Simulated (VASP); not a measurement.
Output of a VASP run:

File OSZICAR:
```
       N       E                     dE             d eps       ncg     rms          rms(c)
DAV:   1     0.485078683343E+02    0.48508E+02   -0.48360E+03  5456   0.425E+02
DAV:   2    -0.405560889401E+02   -0.89064E+02   -0.81509E+02  4875   0.152E+02
DAV:   3    -0.446773501762E+02   -0.41213E+01   -0.40677E+01  5462   0.294E+01
DAV:   4    -0.447144062651E+02   -0.37056E-01   -0.37035E-01  5908   0.281E+00
DAV:   5    -0.447147748376E+02   -0.36857E-03   -0.36855E-03  5755   0.242E-01    0.187E+01
DAV:   6    -0.400978455967E+02    0.46169E+01   -0.28206E+00  6841   0.960E+00    0.161E+01
DAV:   7    -0.400298796828E+02    0.67966E-01   -0.34791E-01  5044   0.258E+00    0.950E+00
DAV:   8    -0.409612082593E+02   -0.93133E+00   -0.44225E-01  5684   0.314E+00    0.882E-01
DAV:   9    -0.400007421402E+02    0.96047E+00   -0.27582E-01  5765   0.267E+00    0.325E-01
DAV:  10    -0.402263411077E+02   -0.22560E+00   -0.73893E-02  5310   0.137E+00    0.374E-01
DAV:  11    -0.402218406651E+02    0.45004E-02   -0.45038E-03  6718   0.394E-01    0.193E-01
DAV:  12    -0.402289970653E+02   -0.71564E-02   -0.57609E-03  5835   0.392E-01    0.721E-02
DAV:  13    -0.402273171107E+02    0.16800E-02   -0.57393E-04  5685   0.107E-01    0.109E-01
DAV:  14    -0.402271201910E+02    0.19692E-03   -0.97515E-06  6482   0.171E-02    0.121E-01
DAV:  15    -0.402279050218E+02   -0.78483E-03   -0.21867E-04  5203   0.889E-02    0.521E-02
DAV:  16    -0.402279674040E+02   -0.62382E-04   -0.25396E-05  7147   0.280E-02    0.885E-03
DAV:  17    -0.402279663814E+02    0.10226E-05   -0.16323E-06  6105   0.512E-03    0.591E-03
DAV:  18    -0.402279740360E+02   -0.76546E-05   -0.17701E-06  6095   0.746E-03    0.169E-03
DAV:  19    -0.402279719963E+02    0.20397E-05   -0.38694E-07  5596   0.291E-03    0.697E-04
DAV:  20    -0.402279730330E+02   -0.10368E-05   -0.12354E-08  3789   0.617E-04    0.309E-04
DAV:  21    -0.402279726034E+02    0.42960E-06   -0.34805E-09  2646   0.393E-04    0.279E-04
DAV:  22    -0.402279725702E+02    0.33256E-07   -0.45452E-10  2521   0.199E-04
   1 F= -.40227973E+02 E0= -.40227973E+02  d E =-.258206E-36
 imaginary and real dielectric function
```

OUTCAR:
```
------------------------ aborting loop because EDIFF is reached ----------------------------------------
  FORCE on cell =-STRESS in cart. coord.  units (eV):
  Direction    XX          YY          ZZ          XY          YZ          ZX
  --------------------------------------------------------------------------------------
  Total       -0.0403412     -0.0403412     -0.0403412      0.0000000      0.0000000      0.0000000
  in kB       -2.1505941     -2.1505941     -2.1505941      0.0000000      0.0000000      0.0000000
  external PRESSURE =      -2.1505941 kB  Pullay stress =       0.0000000 kB
  volume of cell :       30.05
      direct lattice vectors                 reciprocal lattice vectors
     0.000000000  2.467688962  2.467688962    -0.202618729  0.202618729  0.202618729
     2.467688962  0.000000000  2.467688962     0.202618729 -0.202618729  0.202618729
     2.467688962  2.467688962  0.000000000     0.202618729  0.202618729 -0.202618729
 POSITION                                       TOTAL-FORCE (eV/Angst)
 -----------------------------------------------------------------------------------
      0.00000      0.00000      0.00000         0.000000      0.000000      0.000000
      2.46769      2.46769      2.46769        -0.000000     -0.000000     -0.000000
 -----------------------------------------------------------------------------------
    total drift:                                0.000000      0.000000      0.000000
  FREE ENERGIE OF THE ION-ELECTRON SYSTEM (eV)
  ---------------------------------------------------
  free  energy   TOTEN  =       -40.2279725702 eV

  energy  without entropy=      -40.2279725702  energy(sigma->0) =      -40.22797257

 plasma frequency squared (from intraband transitions) (eV^2)
  --------------------------------------------------------------------------------------
       0.000       0.000       0.000
       0.000       0.000       0.000
       0.000       0.000       0.000

 plasma frequency squared (from interband transitions, int dw w eps(2)(w)) (eV^2)
  --------------------------------------------------------------------------------------
     702.263       0.000       0.000      -0.000       0.000       0.000
       0.000       0.000     702.263       0.000      -0.000      -0.000
       0.000      -0.000      -0.000       0.000     702.263       0.000
```
(Selected blocks of OUTCAR.)

File POSCAR:
```
EuO
1
    0.0000000000     2.4676889616     2.4676889616
    2.4676889616     0.0000000000     2.4676889616
    2.4676889616     2.4676889616     0.0000000000
Eu O
1 1
Direct
  0.0000000000   0.0000000000   0.0000000000
  0.5000000000   0.5000000000   0.5000000000
```

Question: Reconstruct the remaining input files.

Answer: This is not unique; one that fits is the input of the run itself, r2SCAN meta-GGA, plane waves, VASP's PBE PAW potentials (set 64).

INCAR:
```
SYSTEM  =  EuO
PREC  =  Accurate; ENCUT  =  520; LREAL  =  .FALSE.
LASPH  =  .TRUE.; NBANDS  =  33
EDIFF  =  1E-7; NELM  =  100; ALGO  =  Normal
LMAXMIX  =  6; LMIXTAU  =  .TRUE.
ISMEAR  =  0; SIGMA  =  0.01
METAGGA  =  R2SCAN
LWAVE  =  .FALSE.; LCHARG  =  .FALSE.; NEDOS  =  1001
LOPTICS  =  .TRUE.; LPEAD  =  .TRUE.; CSHIFT  =  0.1
```

KPOINTS:
```
Automatic mesh
0
Gamma
12 12 12
0 0 0
```

POTCAR, in this order: Eu_2 O (PBE.64 set). Program: vasp_std.

The 4f electrons are frozen in the core of the lanthanide potential, so 4f levels, which can set the real gap, and their magnetism are missing.

The compound is EuO in the rock salt structure. It was relaxed first, which changed the volume by -11 %.
